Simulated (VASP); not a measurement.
# Sn in VASP: notebook

The runs below take Sn through single point, molecular dynamics, with PBE.

Everything below comes from runs of VASP 6.6.1. Logs are shortened: lines on timing, memory, paths and dates and some standing lists are left out, and cuts for length are marked.

**1. The cell of the first run**

The cell holds a disordered packing, 16 atoms: a = 8.072 Å, b = 7.823 Å, c = 8.016 Å, α = 93.07°, β = 97.26°, γ = 90.70°.

**2. Single point, PBE**

Contents of INCAR:

```
  PREC = Accurate
  ENCUT = 400
  EDIFF = 1E-6
  ISMEAR = -1
  SIGMA = 0.0776
  LREAL = Auto
  LASPH = T
  NELM = 120
  ALGO = Normal
  ISIF = 2
  LWAVE = F
  LCHARG = F
  GGA = PE
  NBANDS = 126
  ISYM = -1
  GGA_COMPAT = F
```

Contents of KPOINTS:

```
explicit points
1
Reciprocal
  0.25000000   0.25000000   0.25000000 1
```

Contents of POSCAR:

```
Sn
1.0
    8.0559810000     -0.0553090000     -0.5100630000
   -0.0553090000      7.8193870000     -0.2139990000
   -0.5100630000     -0.2139990000      7.9971090000
Sn
16
Direct
    0.1010909236      0.2836658337      0.4335940581
    1.0043122882      0.3650111648      0.8703127046
    0.5548323996      0.2888474859      0.4445537195
    0.8046449946      0.6547306251      0.8187562954
    0.9234279263      0.7853058483      0.1790217045
    0.4876398894      0.8505145019      0.8986077741
    0.0551013519      0.9480645694      0.7453921199
    0.5391607047      0.7582873830      0.4655351913
    0.2881108445      0.1962793960      0.0905818936
    0.2343091702      0.9755424544      0.3592613966
    0.5175451425      0.1959601052      0.7932186362
    0.3111559208      0.5079919537      0.7222414866
    0.8917870143      0.1402855513      0.1307116769
    0.8511728384      0.5419045972      0.4747276564
    0.5848980387      0.5472741060      0.1216169443
    0.2337403354      0.5654731122      0.2903385432
```

Potentials or basis: VASP PAW PBE potentials, release 64 (Sn_d).

Run with:

```console
$ cat potpaw_PBE.64/Sn_d/POTCAR > POTCAR
$ mpirun -np 1 vasp_std > vasp.out
```

OUTCAR:

```text
PREC = Accurate
   ENCUT = 400
   EDIFF = 1E-6
   ISMEAR = -1
   LREAL = Auto
   LASPH = T
   NELM = 120
   ISIF = 2
   GGA = PE
   ISYM = -1

 ion  position               nearest neighbor table
   1  0.101  0.284  0.434-  10 2.72  16 2.80  14 2.91  13 2.94  12 3.13   9 3.34   3 3.65   2 3.71

   2  0.004  0.365  0.870-   4 2.82  13 3.02   9 3.07  12 3.10   7 3.41  14 3.61   1 3.71
   3  0.555  0.289  0.445-  11 2.98  14 3.06   9 3.38  15 3.40  10 3.52  16 3.54  12 3.54   1 3.65
                             8 3.67
   4  0.805  0.655  0.819-   2 2.82  14 2.92   5 3.04   6 3.12   7 3.17  15 3.32   8 3.47
   5  0.923  0.785  0.179-  13 2.83   4 3.04  10 3.06  16 3.12  14 3.22  15 3.26
   6  0.488  0.851  0.899-  11 2.89  15 3.10   4 3.12  12 3.19   9 3.54   8 3.58   7 3.66
   7  0.055  0.948  0.745-   4 3.17   2 3.41  10 3.59   9 3.60   6 3.66  13 3.76
   8  0.539  0.758  0.466-  16 3.02  14 3.05  10 3.07  15 3.20   4 3.47  12 3.57   6 3.58   3 3.67

   9  0.288  0.196  0.091-  10 2.90   2 3.07  11 3.20  13 3.28  16 3.29   1 3.34   3 3.38   6 3.54
                            15 3.60   7 3.60
  10  0.234  0.976  0.359-   1 2.72   9 2.90   5 3.06   8 3.07  16 3.23  13 3.42   3 3.52   7 3.59

  11  0.518  0.196  0.793-   6 2.89   3 2.98  12 3.01   9 3.20  15 3.69
  12  0.311  0.508  0.722-  11 3.01   2 3.10   1 3.13   6 3.19  16 3.49   3 3.54   8 3.57  15 3.65

  13  0.892  0.140  0.131-   5 2.83   1 2.94   2 3.02   9 3.28  10 3.42   7 3.76
  14  0.851  0.542  0.475-   1 2.91   4 2.92   8 3.05   3 3.06   5 3.22  15 3.33  16 3.60   2 3.61

  15  0.585  0.547  0.122-   6 3.10   8 3.20   5 3.26  16 3.29   4 3.32  14 3.33   3 3.40   9 3.60
                            12 3.65  11 3.69
  16  0.234  0.565  0.290-   1 2.80   8 3.02   5 3.12  10 3.23   9 3.29  15 3.29  12 3.49   3 3.54
                            14 3.60

IMPORTANT INFORMATION: All symmetrisations will be switched off!
NOSYMM: (Re-)initialisation of all symmetry stuff for point group C_1.

----------------------------------------------------------------------------------------

                                     Primitive cell

  volume of cell :     501.3208

  direct lattice vectors                    reciprocal lattice vectors
     8.055981000 -0.055309000 -0.510063000     0.124644139  0.001100024  0.007979354
    -0.055309000  7.819387000 -0.213999000     0.001100024  0.127990698  0.003495133
    -0.510063000 -0.213999000  7.997109000     0.007979354  0.003495133  0.125647647

  length of vectors
     8.072301606  7.822510320  8.016215578     0.124904129  0.128043136  0.125949265

  position of ions in fractional coordinates (direct lattice)
     0.101090924  0.283665834  0.433594058
     0.004312288  0.365011165  0.870312705
     0.554832400  0.288847486  0.444553720
     0.804644995  0.654730625  0.818756295
     0.923427926  0.785305848  0.179021705
     0.487639889  0.850514502  0.898607774
[... 8 lines left out ...]
     0.584898039  0.547274106  0.121616944
     0.233740335  0.565473112  0.290338543

  ion indices of the primitive-cell ions
   primitive index   ion index
                 1           1
                 2           2
                 3           3
                 4           4
                 5           5
                 6           6
[... 8 lines left out ...]
                15          15
                16          16

----------------------------------------------------------------------------------------

 KPOINTS: explicit points

Read explicit list of k-points.

 Found      1 k-points:

 Following reciprocal coordinates:
            Coordinates               Weight
  0.250000  0.250000  0.250000      1.000000
   k-points           NKPTS =      1   k-points in BZ     NKDIM =      1   number of bands    NBANDS=    126
   number of dos      NEDOS =    301   number of ions     NIONS =     16
   total plane-waves  NPLWV = 157464
   dimension x,y,z NGX =    54 NGY =   54 NGZ =   54
   dimension x,y,z NGXF=   108 NGYF=  108 NGZF=  108
   ions per type =              16
   NGX,Y,Z   is equivalent  to a cutoff of  11.12, 11.48, 11.20 a.u.
   NGXF,Y,Z  is equivalent  to a cutoff of  22.24, 22.95, 22.40 a.u.
 SYSTEM =  unknown system
   PREC   = accura    normal or accurate (medium, high low for compatibility)
   ISTART =      0    job   : 0-new  1-cont  2-samecut
   ICHARG =      2    charge: 1-file 2-atom 10-const
   ISPIN  =      1    spin polarized calculation?
   LNONCOLLINEAR =      F non collinear calculations
   LSORBIT =      F    spin-orbit coupling
   LASPH  =      T    aspherical Exc in radial PAW
   ENCUT  =  400.0 eV  29.40 Ry    5.42 a.u.  13.16 12.76 13.07*2*pi/ulx,y,z
   NELM   =    120;   NELMIN=  2; NELMDL= -5     # of ELM steps
   EDIFF  = 0.1E-05   stopping-criterion for ELM
   LREAL  =      T    real-space projection
   EDIFFG = 0.1E-04   stopping-criterion for IOM
   NSW    =      0    number of steps for IOM
   IBRION =     -1    ionic relax: 0-MD 1-quasi-New 2-CG
   NFREE  =      0    steps in history (QN), initial steepest desc. (CG)
   ISIF   =      2    stress and relaxation
   ISYM   =     -1    0-nonsym 1-usesym 2-fastsym
   POTIM  = 0.5000    time-step for ionic-motion
   TEBEG  =    0.0;   TEEND  =   0.0 temperature during run
   PSTRESS=    0.0 pullay stress
   NELECT =     224.0000    total number of electrons
   NUPDOWN=      -1.0000    fix difference up-down
   EMIN   =  10.00;   EMAX   =-10.00  energy-range for DOS
   EFERMI =   0.00;   METHOD = LEGACY
   ISMEAR =    -1;   SIGMA  =   0.08  broadening in eV -4-tet -1-fermi 0-gaus
   EFERMI_NEDOS =   21; number of points for ismear=-14 and -15
   IALGO  =     38    algorithm
   IMIX   =      4    mixing-type and parameters
     AMIX     =   0.40;   BMIX     =  1.00
     AMIX_MAG =   1.60;   BMIX_MAG =  1.00
  volume/ion in A,a.u.               =      31.33       211.44
  Fermi-wavevector in a.u.,A,eV,Ry     =   1.251562  2.365109 21.312258  1.566407
  Thomas-Fermi vector in A             =   2.385503
   LORBIT       =      0    0 simple, 1 ext, 2 COOP (PROOUT), +10 PAW based schemes
   GGA     = PE    functional components
   LHFCALC =     F    Hartree Fock is set to
   AEXX    =    0.0000 exact exchange contribution
   IVDW    =     0    specifies the selected vdW correction
   LEPSILON=     F    determine dielectric tensor
   LRPA    =     F    only Hartree local field effects (RPA)
 non-spin polarized calculation
  energy-cutoff  :      400.00
  volume of cell :      501.32
 maximum number of plane-waves:      9112
 NGX is ok and might be reduce to    54
   NGX = 27   NGY = 25   NGZ = 27

 number of electron     223.9999947 magnetization

 Free energy of the ion-electron system (eV)
  ---------------------------------------------------
  ext. energy  EPLUGINS =         0.00000000
  ---------------------------------------------------
  free energy    TOTEN  =       -56.58469215 eV

  energy without entropy =      -56.43820608  energy(sigma->0) =      -56.51144911

 E-fermi :   6.6011     XC(G=0):  -9.5245

 val. band max:        6.4418723836   @ k =   0.2500   0.2500   0.2500
 cond. band min:       6.7588094862   @ k =   0.2500   0.2500   0.2500
 fundamental gap:      0.3169371027
 Fermi energy:         6.6010846968

 k-point     1 :       0.2500    0.2500    0.2500
  band No.  band energies     occupation
      1     -15.3706      2.00000
      2     -15.2961      2.00000
      3     -15.2717      2.00000
      4     -15.2401      2.00000
      5     -15.2340      2.00000
      6     -15.2293      2.00000
[... 116 lines left out ...]
    123       8.4658      0.00000
    124       8.6071      0.00000
 [bands above 124 left out]

------------------------ aborting loop because EDIFF is reached ----------------------------------------

  FORCE on cell =-STRESS in cart. coord.  units (eV):
  Direction    XX          YY          ZZ          XY          YZ          ZX
  --------------------------------------------------------------------------------------
  -------------------------------------------------------------------------------------
  Total        6.0688261     12.8006780      3.2394744      6.9886436      5.8952558      3.4616659
  in kB       19.3954378     40.9098480     10.3530769     22.3350942     18.8407223     11.0631816
  external PRESSURE =      23.5527875 kB  Pullay stress =       0.0000000 kB

 VOLUME and BASIS-vectors are now :
 -----------------------------------------------------------------------------
  energy-cutoff  :      400.00
  volume of cell :      501.32
      direct lattice vectors                 reciprocal lattice vectors
     8.055981000 -0.055309000 -0.510063000     0.124644139  0.001100024  0.007979354
    -0.055309000  7.819387000 -0.213999000     0.001100024  0.127990698  0.003495133
    -0.510063000 -0.213999000  7.997109000     0.007979354  0.003495133  0.125647647

 POSITION                                       TOTAL-FORCE (eV/Angst)
 -----------------------------------------------------------------------------------
      0.57754      2.11971      3.35523        -0.719150      0.416420      1.558331
     -0.42936      2.66768      6.87967         0.357464     -1.557593     -0.479739
      4.22699      2.13279      3.21033        -0.288028      0.215886     -0.443353
      6.02837      4.89987      5.99715        -0.314449      0.978547      0.377165
      7.30437      6.05123      0.79259         0.009270     -0.631194      0.298737
      3.42303      6.43123      6.75553        -0.474780     -0.409405      0.075162
[... 8 lines left out ...]
      4.61963      4.22097      0.55713        -0.034710      0.148792     -0.148045
      1.70364      4.34659      2.08164         0.431467      0.291020     -0.886248
 -----------------------------------------------------------------------------------
    total drift:                                0.000490      0.001995      0.001495

  FREE ENERGIE OF THE ION-ELECTRON SYSTEM (eV)
  ---------------------------------------------------
  free  energy   TOTEN  =       -56.5846921511 eV

  energy  without entropy=      -56.4382060770  energy(sigma->0) =      -56.51144911
```

Wall time 74 s (1 thread of AMD EPYC 9R14 (Zen 4), shared host); peak memory 0.33 GiB.

Results:

```yaml
Free_energy: -56.5847 eV
Pressure: 2.4 GPa
Largest_force: 1.766 eV/Å
```

Forces in eV/Å, atoms in the order of the input:
```
Sn  -0.719  0.416  1.558
Sn   0.357 -1.558 -0.480
Sn  -0.288  0.216 -0.443
Sn  -0.314  0.979  0.377
Sn   0.009 -0.631  0.299
Sn  -0.475 -0.409  0.075
Sn   0.435  0.448  0.674
Sn   0.109  0.178  0.240
Sn   0.571 -0.003 -0.697
Sn   0.441 -1.286  0.135
Sn   0.426  0.120  0.643
Sn   0.129  0.495 -0.484
Sn  -0.760  0.292 -0.408
Sn  -0.317  0.304 -0.454
Sn  -0.035  0.149 -0.148
Sn   0.431  0.291 -0.886
```

Stress tensor (GPa, compression positive):
```
1.94 2.23 1.11
2.23 4.09 1.88
1.11 1.88 1.04
```

Caveat: the atoms stand as in a frame of molecular dynamics; spin-orbit coupling is left out, which moves the levels of the heavy elements.

**3. Single point, PBE**

Contents of INCAR:

```
SYSTEM = Sn
ALGO = Normal ; EDIFF = 1E-6
ENCUT = 400 ; GGA = PE
GGA_COMPAT = .False. ; ISIF = 2
ISMEAR = -1 ; ISYM = -1
LASPH = .True. ; LCHARG = .False.
LREAL = Auto ; LWAVE = .False.
NBANDS = 126 ; NELM = 120
PREC = Accurate ; SIGMA = 0.0776
```

KPOINTS is that of step 2.

Contents of POSCAR:

```
Sn
1.0
    8.0559810000     -0.0553090000     -0.5100630000
   -0.0553090000      7.8193870000     -0.2139990000
   -0.5100630000     -0.2139990000      7.9971090000
Sn
16
Direct
    0.0819101027      0.2574873683      0.4511890925
    1.0403727579      0.3295295918      0.7960197433
    0.5608360655      0.2767750952      0.4140734257
    0.8270403108      0.6865982071      0.8144071804
    0.9287872820      0.7922161036      0.2174496410
    0.4779393527      0.7961126745      0.9108956119
    0.0592502479      0.9789226043      0.7938757390
    0.5824880112      0.8060156278      0.4410875381
    0.3359142627      0.2110174436      0.0801170721
    0.2320098539      0.9513315526      0.3436433895
    0.5466774378      0.1841106965      0.7748475654
    0.3299224599      0.5137211788      0.7041809807
    0.8714922545      0.1673732315      0.1284151133
    0.8451027181      0.5408623987      0.4450330288
    0.5642847184      0.5492191817      0.1688246480
    0.2226685807      0.5498675382      0.2417745097
```

Potentials or basis: VASP PAW PBE potentials, release 64 (Sn_d).

Run with:

```console
$ cat potpaw_PBE.64/Sn_d/POTCAR > POTCAR
$ mpirun -np 1 vasp_std > vasp.out
```

OUTCAR:

```text
SYSTEM = Sn
   EDIFF = 1E-6
   ENCUT = 400
   GGA = PE
   ISIF = 2
   ISMEAR = -1
   ISYM = -1
   LASPH = .True.
   LREAL = Auto
   NELM = 120
   PREC = Accurate

 ion  position               nearest neighbor table
   1  0.082  0.257  0.451-  10 2.84   2 2.85  14 2.94  13 2.96  16 3.19  12 3.25   7 3.62
   2  0.040  0.330  0.796-   7 2.75   1 2.85  12 2.92   9 3.26   4 3.31  13 3.44  14 3.55
   3  0.561  0.277  0.414-  15 2.98  11 3.03  14 3.05   9 3.05  12 3.61  10 3.63  16 3.66  13 3.68
                             8 3.71
   4  0.827  0.687  0.814-   7 2.96   6 3.13  14 3.14   5 3.29   2 3.31   8 3.55
   5  0.929  0.792  0.217-  10 2.78  14 2.88  16 3.05  13 3.08   4 3.29  15 3.45   8 3.51
   6  0.478  0.796  0.911-  12 2.85  15 2.93   4 3.13  11 3.34   9 3.70   7 3.72
   7  0.059  0.979  0.794-   2 2.75   4 2.96   9 3.42  13 3.51   1 3.62   6 3.72
   8  0.582  0.806  0.441-  15 2.87  14 2.98  10 3.09   5 3.51   4 3.55  16 3.65   3 3.71
   9  0.336  0.211  0.080-   3 3.05  16 3.09  11 3.15  10 3.19  15 3.20   2 3.26   7 3.42   6 3.70

  10  0.232  0.951  0.344-   5 2.78   1 2.84   8 3.09   9 3.19  16 3.20   3 3.63  13 3.67
  11  0.547  0.184  0.775-   3 3.03   9 3.15  12 3.17   6 3.34  13 3.62
  12  0.330  0.514  0.704-   6 2.85   2 2.92  11 3.17   1 3.25   3 3.61  16 3.73
  13  0.871  0.167  0.128-   1 2.96   5 3.08   2 3.44   7 3.51  11 3.62  10 3.67   3 3.68
[... 150 lines left out ...]
      5     -15.3447      2.00000
      6     -15.3308      2.00000
[... 116 lines left out ...]
    123       8.5616      0.00000
    124       8.8446      0.00000
 [bands above 124 left out]

------------------------ aborting loop because EDIFF is reached ----------------------------------------

  FORCE on cell =-STRESS in cart. coord.  units (eV):
  Direction    XX          YY          ZZ          XY          YZ          ZX
  --------------------------------------------------------------------------------------
  -------------------------------------------------------------------------------------
  Total        6.1704161     14.4262762      5.8977903     11.3907381      9.8323858      3.8104555
  in kB       19.7201105     46.1051177     18.8488223     36.4038034     31.4234456     12.1778826
  external PRESSURE =      28.2246835 kB  Pullay stress =       0.0000000 kB

 VOLUME and BASIS-vectors are now :
 -----------------------------------------------------------------------------
  energy-cutoff  :      400.00
  volume of cell :      501.32
      direct lattice vectors                 reciprocal lattice vectors
     8.055981000 -0.055309000 -0.510063000     0.124644139  0.001100024  0.007979354
    -0.055309000  7.819387000 -0.213999000     0.001100024  0.127990698  0.003495133
    -0.510063000 -0.213999000  7.997109000     0.007979354  0.003495133  0.125647647

 POSITION                                       TOTAL-FORCE (eV/Angst)
 -----------------------------------------------------------------------------------
      0.41549      1.91231      3.51133         0.424301      0.352401     -0.373788
     -0.09900      2.40414      6.27475        -0.519674      1.435014      1.129057
      4.29157      2.04458      2.96610        -0.243032     -0.247402      0.510509
      6.20925      5.14875      5.94413        -0.328359     -0.383820      0.382428
      7.32756      6.09674      1.09569        -1.042559      0.209294     -0.923429
      3.34162      6.00375      6.87038         0.530670      0.967151     -0.173688
[... 8 lines left out ...]
      4.42938      4.22722      0.94476         0.562242      0.219600     -1.068698
      1.64008      4.23557      1.70225        -0.275008     -0.273915      0.412207
 -----------------------------------------------------------------------------------
    total drift:                                0.001768      0.000246     -0.004212

  FREE ENERGIE OF THE ION-ELECTRON SYSTEM (eV)
  ---------------------------------------------------
  free  energy   TOTEN  =       -56.6907932466 eV

  energy  without entropy=      -56.5732005163  energy(sigma->0) =      -56.63199688
```

It took 79 s on 1 thread of AMD EPYC 9R14 (Zen 4), shared host; peak memory 0.33 GiB.

What came out:

```
Free energy   : -56.6908 eV
Pressure      : 2.8 GPa
Largest force : 1.898 eV/Å
```

Forces on the atoms (eV/Å):
```
Sn   0.424  0.352 -0.374
Sn  -0.520  1.435  1.129
Sn  -0.243 -0.247  0.511
Sn  -0.328 -0.384  0.382
Sn  -1.043  0.209 -0.923
Sn   0.531  0.967 -0.174
Sn   0.657 -1.288  0.275
Sn  -0.155  0.815  0.738
Sn  -0.511 -0.709 -0.614
Sn   1.049 -0.020 -0.013
Sn   0.079 -0.549  0.232
Sn   0.235 -0.430 -0.604
Sn  -0.279 -0.290 -0.593
Sn  -0.185  0.194  0.684
Sn   0.562  0.220 -1.069
Sn  -0.275 -0.274  0.412
```

Levels at points of the mesh, in eV from the Fermi level:
```
           k point  band 110  band 111  band 112  band 113  band 114  band 115
(0.25, 0.25, 0.25)     -0.66     -0.37     -0.18      0.19      0.29      0.56
```

Caveat: the atoms stand as in a frame of molecular dynamics; spin-orbit coupling is left out, which moves the levels of the heavy elements.

**4. Single point, PBE**

Contents of INCAR:

```
SYSTEM = Sn
PREC = Accurate ; ENCUT = 400
EDIFF = 1E-6 ; ISMEAR = -1
SIGMA = 0.0776 ; LREAL = Auto
LASPH = .True. ; NELM = 120
ALGO = Normal ; ISIF = 2
LWAVE = .False. ; LCHARG = .True.
GGA = PE ; LELF = .True.
LVHAR = .True. ; ISYM = -1
NBANDS = 126 ; GGA_COMPAT = .False.
```

KPOINTS is that of step 3.

Contents of POSCAR:

```
Sn
1.0
    8.0559810000     -0.0553090000     -0.5100630000
   -0.0553090000      7.8193870000     -0.2139990000
   -0.5100630000     -0.2139990000      7.9971090000
Sn
16
Direct
    0.0796863213      0.2304163000      0.4327630025
    1.0400774352      0.3517056475      0.7835827514
    0.5557236173      0.2584060617      0.4141443732
    0.8233947367      0.6810185751      0.8281190720
    0.9081544966      0.8061243355      0.1927907708
    0.4854228164      0.7978197392      0.8979623567
    0.1052244820      0.9419913331      0.8615363775
    0.6079275274      0.8589103256      0.4452982058
    0.3439651106      0.2011944852      0.0570057623
    0.2819897699      0.9090878785      0.3123956976
    0.5774971020      0.1638484740      0.7685822857
    0.3632434419      0.4908434114      0.6679375058
    0.8410053151      0.1664149750      0.1095562574
    0.8470712737      0.5584925609      0.4607909639
    0.5716647889      0.5504332643      0.1840219041
    0.1970231516      0.5225979018      0.2109453114
```

Run with:

```console
$ cat potpaw_PBE.64/Sn_d/POTCAR > POTCAR
$ mpirun -np 1 vasp_std > vasp.out
```

Run time: 84 s. Hardware: 1 thread of AMD EPYC 9R14 (Zen 4), shared host; peak memory 0.33 GiB.

The run converged. Its results:

- Free energy: -57.8658 eV
- Pressure: 1.4 GPa
- Largest force: 1.509 eV/Å

Forces in eV/Å, atoms in the order of the input:
```
Sn   0.234  0.112 -0.089
Sn  -0.025 -0.174  0.746
Sn  -0.295 -0.027 -0.136
Sn   0.053 -0.524 -0.152
Sn   0.453 -0.087  0.189
Sn   0.235  0.129 -0.120
Sn  -0.187 -0.062 -0.152
Sn   0.917 -0.028  0.780
Sn   0.226 -0.171 -0.294
Sn  -1.318  0.441 -0.588
Sn   0.329 -0.402  0.780
Sn  -0.057  0.100 -0.019
Sn  -0.465  0.118 -0.437
Sn   0.215  0.127  0.253
Sn  -0.161  0.495 -0.742
Sn  -0.155 -0.046 -0.017
```

Stress tensor (GPa, compression positive):
```
1.05 3.23 1.70
3.23 1.59 3.42
1.70 3.42 1.52
```

Levels at points of the mesh, in eV from the Fermi level:
```csv
k point,band 108,band 109,band 110,band 111,band 112,band 113,band 114,band 115,band 116,band 117
"(0.25, 0.25, 0.25)",-1.20,-0.89,-0.70,-0.43,-0.11,0.15,0.20,0.43,0.63,0.82
```

Caveat: the atoms stand as in a frame of molecular dynamics; spin-orbit coupling is left out, which moves the levels of the heavy elements.

(Part 1 of 2 ends here.)
